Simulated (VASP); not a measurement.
# LaP (I-4m2) in VASP: further runs

Aim: see how the results for LaP move with the level of theory and the settings. Levels: PBE, HSE06. Tasks: single point.

Program: VASP 6.6.1. These are calculated values, not measurements. Logs are shortened: lines on timing, memory, paths and dates and some standing lists are left out, and cuts for length are marked.

## Step 1: The cell of the first run

Symmetry: I-4m2, No. 119, tetragonal system. Conventional cell: a = 4.800 Å, b = 4.800 Å, c = 6.314 Å, α = 90.00°, β = 90.00°, γ = 90.00°. Around La (site symmetry -4m2) lie 4 P at 2.87 Å. Around P (site symmetry -4m2) lie 4 La at 2.87 Å.

The cell was built by a generator and needn't be a form met in nature.

## Step 2: Single point, PBE (epitaxial_xy strain +2.3%)

Input file INCAR:

```
SYSTEM = LaP
PREC = Accurate
ENCUT = 520
EDIFF = 1E-6
ISMEAR = -1
SIGMA = 0.02
LREAL = .False.
LASPH = .True.
NELM = 100
ALGO = Fast
ISIF = 2
LWAVE = .False.
LCHARG = .True.
GGA = PE
LELF = .True.
LVHAR = .True.
NBANDS = 15
```

Input file KPOINTS:

```
regular mesh
0
Gamma
  6 6 6
  0 0 0
```

Input file POSCAR:

```
LaP
1.0
    0.0000000000      3.3940129546      3.1567715989
    3.3940129546      0.0000000000      3.1567715989
    3.3940129546      3.3940129546      0.0000000000
La P
1 1
Direct
    0.0000000000      0.0000000000      0.0000000000
    0.2500000000      0.2500000000      0.2500000000
```

Potentials or basis: VASP PAW PBE potentials, release 64 (La, P).

Launch:

```sh
> cat potpaw_PBE.64/La/POTCAR potpaw_PBE.64/P/POTCAR > POTCAR
> mpirun -np 1 vasp_std > vasp.out
```

OUTCAR:

```text
SYSTEM = LaP
   PREC = Accurate
   ENCUT = 520
   EDIFF = 1E-6
   ISMEAR = -1
   LREAL = .False.
   LASPH = .True.
   NELM = 100
   ISIF = 2
   GGA = PE

 ion  position               nearest neighbor table
   1  0.000  0.000  0.000-   2 2.87   2 2.87   2 2.87   2 2.87
   2  0.250  0.250  0.250-   1 2.87   1 2.87   1 2.87   1 2.87

  LATTYP: Found a body centered tetragonal cell.
 ALAT       =     4.7998591513
 C/A-ratio  =     1.3153600968

  Lattice vectors:

 A1 = (   0.0000000000,  -3.3940129546,  -3.1567715989)
 A2 = (   0.0000000000,   3.3940129546,  -3.1567715989)
 A3 = (   3.3940129546,   0.0000000000,   3.1567715989)

Analysis of symmetry for initial positions (statically):
=====================================================================
 Subroutine PRICEL returns:
 Original cell was already a primitive cell.

 Routine SETGRP: Setting up the symmetry group for a
 body centered tetragonal supercell.

 Subroutine GETGRP returns: Found  8 space group operations
 (whereof  8 operations were pure point group operations)
 out of a pool of 16 trial point group operations.

The static configuration has the point symmetry D_2d.

Analysis of symmetry for dynamics (positions and initial velocities):
=====================================================================
 Subroutine PRICEL returns:
 Original cell was already a primitive cell.

 Routine SETGRP: Setting up the symmetry group for a
 body centered tetragonal supercell.

 Subroutine GETGRP returns: Found  8 space group operations
 (whereof  8 operations were pure point group operations)
 out of a pool of 16 trial point group operations.

The dynamic configuration has the point symmetry D_2d.

 Subroutine INISYM returns: Found  8 space group operations
 (whereof  8 operations are pure point group operations),
 and found     1 'primitive' translations

----------------------------------------------------------------------------------------

                                     Primitive cell

  volume of cell :      72.7277

  direct lattice vectors                    reciprocal lattice vectors
     0.000000000  3.394012955  3.156771599    -0.147318236  0.147318236  0.158389666
     3.394012955  0.000000000  3.156771599     0.147318236 -0.147318236  0.158389666
     3.394012955  3.394012955  0.000000000     0.147318236  0.147318236 -0.158389666

  length of vectors
     4.635140868  4.635140868  4.799859151     0.261710931  0.261710931  0.261710931

  position of ions in fractional coordinates (direct lattice)
     0.000000000  0.000000000  0.000000000
     0.250000000  0.250000000  0.250000000

  ion indices of the primitive-cell ions
   primitive index   ion index
                 1           1
                 2           2

----------------------------------------------------------------------------------------

 KPOINTS: regular mesh

Automatic generation of k-mesh.
 Grid dimensions read from file:
 generate k-points for:    6    6    6

 Generating k-lattice:

  Cartesian coordinates                     Fractional coordinates (reciprocal lattice)
    -0.024553039  0.024553039  0.026398278     0.166666667  0.000000000  0.000000000
     0.024553039 -0.024553039  0.026398278     0.000000000  0.166666667  0.000000000
     0.024553039  0.024553039 -0.026398278     0.000000000  0.000000000  0.166666667

  Length of vectors
     0.043618489  0.043618489  0.043618489

  Shift w.r.t. Gamma in fractional coordinates (k-lattice)
     0.000000000  0.000000000  0.000000000

 Subroutine IBZKPT returns following result:
 ===========================================

 Found     30 irreducible k-points:

 Following reciprocal coordinates:
            Coordinates               Weight
  0.000000  0.000000  0.000000      1.000000
  0.166667  0.000000  0.000000      8.000000
  0.333333  0.000000  0.000000      8.000000
  0.500000  0.000000  0.000000      4.000000
  0.166667  0.166667  0.000000      2.000000
  0.333333  0.166667  0.000000      8.000000
[... 16 lines left out ...]
  0.333333  0.000000  0.333333      4.000000
  0.500000  0.000000  0.333333     16.000000
 [... further k-points ...]
   k-points           NKPTS =     30   k-points in BZ     NKDIM =     30   number of bands    NBANDS=     15
   number of dos      NEDOS =    301   number of ions     NIONS =      2
   total plane-waves  NPLWV =  46656
   dimension x,y,z NGX =    36 NGY =   36 NGZ =   36
   dimension x,y,z NGXF=    72 NGYF=   72 NGZF=   72
   ions per type =               1   1
   NGX,Y,Z   is equivalent  to a cutoff of  12.91, 12.91, 12.47 a.u.
   NGXF,Y,Z  is equivalent  to a cutoff of  25.82, 25.82, 24.94 a.u.
 SYSTEM =  LaP
   PREC   = accura    normal or accurate (medium, high low for compatibility)
   ISTART =      0    job   : 0-new  1-cont  2-samecut
   ICHARG =      2    charge: 1-file 2-atom 10-const
   ISPIN  =      1    spin polarized calculation?
   LNONCOLLINEAR =      F non collinear calculations
   LSORBIT =      F    spin-orbit coupling
   LASPH  =      T    aspherical Exc in radial PAW
   ENCUT  =  520.0 eV  38.22 Ry    6.18 a.u.   8.62  8.62  8.92*2*pi/ulx,y,z
   NELM   =    100;   NELMIN=  2; NELMDL= -5     # of ELM steps
   EDIFF  = 0.1E-05   stopping-criterion for ELM
[... 8 lines left out ...]
   TEBEG  =    0.0;   TEEND  =   0.0 temperature during run
   PSTRESS=    0.0 pullay stress
   NELECT =      16.0000    total number of electrons
   NUPDOWN=      -1.0000    fix difference up-down
   EMIN   =  10.00;   EMAX   =-10.00  energy-range for DOS
   EFERMI =   0.00;   METHOD = LEGACY
   ISMEAR =    -1;   SIGMA  =   0.02  broadening in eV -4-tet -1-fermi 0-gaus
   EFERMI_NEDOS =   21; number of points for ismear=-14 and -15
   IALGO  =     68    algorithm
   IMIX   =      4    mixing-type and parameters
     AMIX     =   0.40;   BMIX     =  1.00
     AMIX_MAG =   1.60;   BMIX_MAG =  1.00
  volume/ion in A,a.u.               =      36.36       245.40
  Fermi-wavevector in a.u.,A,eV,Ry     =   0.988283  1.867585 13.288862  0.976704
  Thomas-Fermi vector in A             =   2.119799
   LORBIT       =      0    0 simple, 1 ext, 2 COOP (PROOUT), +10 PAW based schemes
   GGA     = PE    functional components
   LHFCALC =     F    Hartree Fock is set to
   AEXX    =    0.0000 exact exchange contribution
   IVDW    =     0    specifies the selected vdW correction
   LEPSILON=     F    determine dielectric tensor
   LRPA    =     F    only Hartree local field effects (RPA)
 non-spin polarized calculation
 RMM-DIIS sequential band-by-band and
  energy-cutoff  :      520.00
  volume of cell :       72.73
 maximum number of plane-waves:      1992
 NGX is ok and might be reduce to    36
   NGX = 17   NGY = 17   NGZ = 17

 number of electron      16.0000000 magnetization

 Free energy of the ion-electron system (eV)
  ---------------------------------------------------
  ext. energy  EPLUGINS =         0.00000000
  ---------------------------------------------------
  free energy    TOTEN  =       -12.52667497 eV

  energy without entropy =      -12.52667497  energy(sigma->0) =      -12.52667497

 E-fermi :   4.3079     XC(G=0):  -8.2249

 val. band max:        3.8482377814   @ k =  -0.3333   0.1667   0.5000
 cond. band min:       5.2310535251   @ k =  -0.3333   0.1667   0.5000
 fundamental gap:      1.3828157437
 Fermi energy:         4.3079027231

 k-point     1 :       0.0000    0.0000    0.0000
  band No.  band energies     occupation
      1     -28.1047      2.00000
      2     -11.7725      2.00000
      3     -11.7659      2.00000
      4     -11.7659      2.00000
      5      -4.6209      2.00000
      6       2.5303      2.00000
      7       2.5303      2.00000
      8       2.6098      2.00000
      9       5.5302      0.00000
     10       6.5855      0.00000
     11       6.5858      0.00000
     12       6.6451      0.00000
     13       6.7761      0.00000
     14       6.7853      0.00000
     15       6.7993      0.00000

 k-point     2 :       0.1667    0.0000    0.0000
  band No.  band energies     occupation
      1     -28.1009      2.00000
      2     -11.8483      2.00000
      3     -11.7778      2.00000
      4     -11.7765      2.00000
      5      -4.4681      2.00000
      6       2.3920      2.00000
      7       2.6278      2.00000
      8       2.7143      2.00000
      9       5.9368      0.00000
     10       6.3235      0.00000
     11       6.5214      0.00000
     12       6.6048      0.00000
     13       6.7008      0.00000
     14       6.7369      0.00000
     15       6.7915      0.00000

 k-point     3 :       0.3333    0.0000    0.0000
  band No.  band energies     occupation
      1     -28.0935      2.00000
      2     -11.9996      2.00000
      3     -11.8012      2.00000
      4     -11.7896      2.00000
      5      -4.1900      2.00000
      6       2.4353      2.00000
      7       2.7855      2.00000
      8       2.9418      2.00000
      9       6.2239      0.00000
     10       6.3370      0.00000
     11       6.4516      0.00000
     12       6.5412      0.00000
     13       6.7226      0.00000
     14       6.7323      0.00000
     15       6.7934      0.00000

 k-point     4 :       0.5000    0.0000    0.0000
  band No.  band energies     occupation
      1     -28.0898      2.00000
      2     -12.0716      2.00000
      3     -11.8129      2.00000
      4     -11.7961      2.00000
      5      -4.0667      2.00000
      6       2.6568      2.00000
      7       2.8409      2.00000
      8       3.0251      2.00000
      9       6.2344      0.00000
     10       6.4268      0.00000
     11       6.4389      0.00000
     12       6.4837      0.00000
     13       6.7327      0.00000
     14       6.7422      0.00000
     15       6.7945      0.00000
[... 307 lines left out ...]
 k-point    22 :      -0.3333    0.5000    0.1667
  band No.  band energies     occupation
      1     -28.0833      2.00000
      2     -12.0517      2.00000
      3     -11.9038      2.00000
      4     -11.8646      2.00000
      5      -3.8983      2.00000
      6       2.2916      2.00000
      7       3.1614      2.00000
      8       3.6882      2.00000
      9       5.4211      0.00000
     10       6.3860      0.00000
     11       6.4892      0.00000
     12       6.6061      0.00000
     13       6.6688      0.00000
     14       6.7857      0.00000
     15       6.8575      0.00000

 k-point    23 :       0.3333    0.0000    0.3333
  band No.  band energies     occupation
      1     -28.0907      2.00000
      2     -12.0110      2.00000
      3     -11.8463      2.00000
      4     -11.8153      2.00000
      5      -4.0253      2.00000
      6       1.9178      2.00000
      7       3.2543      2.00000
      8       3.5083      2.00000
      9       5.2853      0.00000
     10       6.3965      0.00000
     11       6.5663      0.00000
     12       6.6396      0.00000
     13       6.6770      0.00000
     14       6.7908      0.00000
     15       6.8222      0.00000

 k-point    24 :       0.5000    0.0000    0.3333
  band No.  band energies     occupation
      1     -28.0870      2.00000
      2     -12.0545      2.00000
      3     -11.8769      2.00000
      4     -11.8324      2.00000
      5      -3.8930      2.00000
      6       2.0642      2.00000
      7       3.4148      2.00000
      8       3.6074      2.00000
      9       5.3591      0.00000
     10       6.3300      0.00000
     11       6.5251      0.00000
     12       6.6246      0.00000
     13       6.6618      0.00000
     14       6.7771      0.00000
     15       6.8430      0.00000

 [... further k-points ...]

------------------------ aborting loop because EDIFF is reached ----------------------------------------

  FORCE on cell =-STRESS in cart. coord.  units (eV):
  Direction    XX          YY          ZZ          XY          YZ          ZX
  --------------------------------------------------------------------------------------
  -------------------------------------------------------------------------------------
  Total       -0.1235794     -0.1235794     -0.0988525      0.0000000      0.0000000     -0.0000000
  in kB       -2.7224296     -2.7224296     -2.1777009      0.0000000      0.0000000     -0.0000000
  external PRESSURE =      -2.5408534 kB  Pullay stress =       0.0000000 kB

 VOLUME and BASIS-vectors are now :
 -----------------------------------------------------------------------------
  energy-cutoff  :      520.00
  volume of cell :       72.73
      direct lattice vectors                 reciprocal lattice vectors
     0.000000000  3.394012955  3.156771599    -0.147318236  0.147318236  0.158389666
     3.394012955  0.000000000  3.156771599     0.147318236 -0.147318236  0.158389666
     3.394012955  3.394012955  0.000000000     0.147318236  0.147318236 -0.158389666

 POSITION                                       TOTAL-FORCE (eV/Angst)
 -----------------------------------------------------------------------------------
      0.00000      0.00000      0.00000         0.000000      0.000000      0.000000
      1.69701      1.69701      1.57839        -0.000000     -0.000000     -0.000000
 -----------------------------------------------------------------------------------
    total drift:                                0.000000      0.000000     -0.000000

  FREE ENERGIE OF THE ION-ELECTRON SYSTEM (eV)
  ---------------------------------------------------
  free  energy   TOTEN  =       -12.5266749667 eV

  energy  without entropy=      -12.5266749667  energy(sigma->0) =      -12.52667497
```

It took 2.3 min on 1 thread of Intel Xeon Platinum 8375C at 2.90GHz (Ice Lake), shared host; peak memory 0.24 GiB.

Results:

```
Free energy            : -12.5267 eV
Pressure               : -0.3 GPa
Band gap on the k mesh : 1.38 eV, direct
```

Levels at points of the mesh, in eV from the valence-band top:
| k point | band 4 | band 5 | band 6 | band 7 | band 8 | band 9 | band 10 | band 11 | band 12 | band 13 |
| --- | --- | --- | --- | --- | --- | --- | --- | --- | --- | --- |
| (0.00, 0.00, 0.00) | -15.61 | -8.47 | -1.32 | -1.32 | -1.24 | 1.68 | 2.74 | 2.74 | 2.80 | 2.93 |
| (0.50, 0.00, 0.00) | -15.64 | -7.91 | -1.19 | -1.01 | -0.82 | 2.39 | 2.58 | 2.59 | 2.64 | 2.88 |
| (0.50, 0.50, 0.00) | -15.72 | -7.78 | -1.94 | -0.15 | -0.15 | 1.70 | 2.56 | 2.66 | 2.78 | 2.78 |
| (0.50, 0.00, 0.50) | -15.68 | -7.69 | -2.00 | -0.15 | -0.02 | 1.45 | 2.45 | 2.70 | 2.78 | 2.78 |

Caveat: spin-orbit coupling is left out, which moves the levels of the heavy elements.

## Step 3: Single point, PBE (hydrostatic strain -3.2%)

Input file INCAR:

```
PREC     = Accurate       # precision mode
ENCUT    = 520            # plane-wave cutoff, eV
EDIFF    = 1E-6           # SCF threshold, eV
ISMEAR   = -1             # smearing method
SIGMA    = 0.02           # smearing width, eV
LREAL    = False          # projectors in reciprocal space
LASPH    = True           # aspherical terms in the spheres
NELM     = 100            # most SCF steps
ALGO     = Normal         # electronic algorithm
ISIF     = 2              # what is computed and relaxed
LWAVE    = False          # write WAVECAR
LCHARG   = False          # write CHGCAR
GGA      = PE             # functional
NBANDS   = 15             # bands
```

Input file KPOINTS:

```
Automatic mesh
0
Gamma
  6 6 6
```

Input file POSCAR:

```
LaP
1.0
    0.0000000000      3.2116104605      3.2116104605
    3.2116104605      0.0000000000      3.2116104605
    3.2116104605      3.2116104605      0.0000000000
La P
1 1
Direct
    0.0000000000      0.0000000000      0.0000000000
    0.2500000000      0.2500000000      0.2500000000
```

Potentials or basis: VASP PAW PBE potentials, release 64 (La, P).

Launch:

```sh
> cat potpaw_PBE.64/La/POTCAR potpaw_PBE.64/P/POTCAR > POTCAR
> mpirun -np 1 vasp_std > vasp.out
```

Wall time 35 s (1 thread of Intel Xeon Platinum 8375C at 2.90GHz (Ice Lake), shared host); peak memory 0.21 GiB.

The run converged. Its results:

```yaml
Free_energy: -12.4355 eV
Pressure: 5.0 GPa
Band_gap_on_the_k_mesh: 1.48 eV, indirect (least direct gap 1.49 eV)
```

Levels at points of the mesh, in eV from the valence-band top:
```
           k point  band 6  band 7  band 8  band 9  band 10  band 11
(0.00, 0.00, 0.00)   -1.46   -1.46   -1.46    1.83     3.11     3.11
(0.50, 0.00, 0.00)   -1.14   -1.02   -1.02    2.60     2.86     2.88
(0.50, 0.50, 0.00)   -2.17    0.00    0.00    1.57     2.75     3.01
```

Caveat: spin-orbit coupling is left out, which moves the levels of the heavy elements. A k mesh can miss the band edges.

[end of part 1 of 2]
